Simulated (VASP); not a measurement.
Level of theory: vdW-DF-cx, VASP's PBE PAW potentials (set 64) (plane waves; VASP 6.6.1).

VASP input:

INCAR:
```
AGGAC  =  0.0
ALGO  =  Normal
EDIFF  =  1E-7
EDIFFG  =  -0.01
ENCUT  =  520
GGA  =  CX
IBRION  =  2
ISIF  =  4
ISMEAR  =  0
LASPH  =  .TRUE.
LCHARG  =  .FALSE.
LMAXMIX  =  6
LREAL  =  .FALSE.
LUSE_VDW  =  .TRUE.
LWAVE  =  .FALSE.
NELM  =  100
NSW  =  30
PREC  =  Accurate
SIGMA  =  0.05
SYSTEM  =  HfS2
```

File KPOINTS:
```
Regular mesh
0
Gamma
 7 7 4
0 0 0
```

File POSCAR:
```
HfS2
1
    1.7994815625    -3.1167932835     0.0000000000
    1.7994815625     3.1167932835     0.0000000000
    0.0000000000     0.0000000000     5.8267968248
Hf S
1 2
Direct
  1.0000000000   0.0000000000   1.0000000000
  0.3333330000   0.6666670000   0.2493960387
  0.6666670000   0.3333330000   0.7506039613
```

POTCAR, in this order: Hf_pv S (PBE.64 set). Program: vasp_std.

Problem. What does the run give for the energy per atom (σ→0)?

Solution. 
```yaml
energy per atom (σ→0): -5.996 eV/atom
```

### OSZICAR
```
...
   1 F= -.17988378E+02 E0= -.17988378E+02  d E =-.179884E+02
       N       E                     dE             d eps       ncg     rms          rms(c)
DAV:   1    -0.179884082127E+02   -0.30410E-04   -0.21411E-03   896   0.309E-01    0.394E-02
DAV:   2    -0.179884076888E+02    0.52390E-06   -0.12219E-04  1169   0.682E-02    0.325E-02
DAV:   3    -0.179884064080E+02    0.12809E-05   -0.31939E-06  1106   0.126E-02    0.236E-02
DAV:   4    -0.179884053619E+02    0.10460E-05   -0.15898E-06  1127   0.801E-03    0.550E-03
DAV:   5    -0.179884052925E+02    0.69412E-07   -0.13599E-07   714   0.275E-03
   2 F= -.17988405E+02 E0= -.17988405E+02  d E =-.274357E-04
```

The compound is HfS2 in the 1T layered structure. This run relaxes it. Symmetry was kept, so distortions that lower it aren't found.
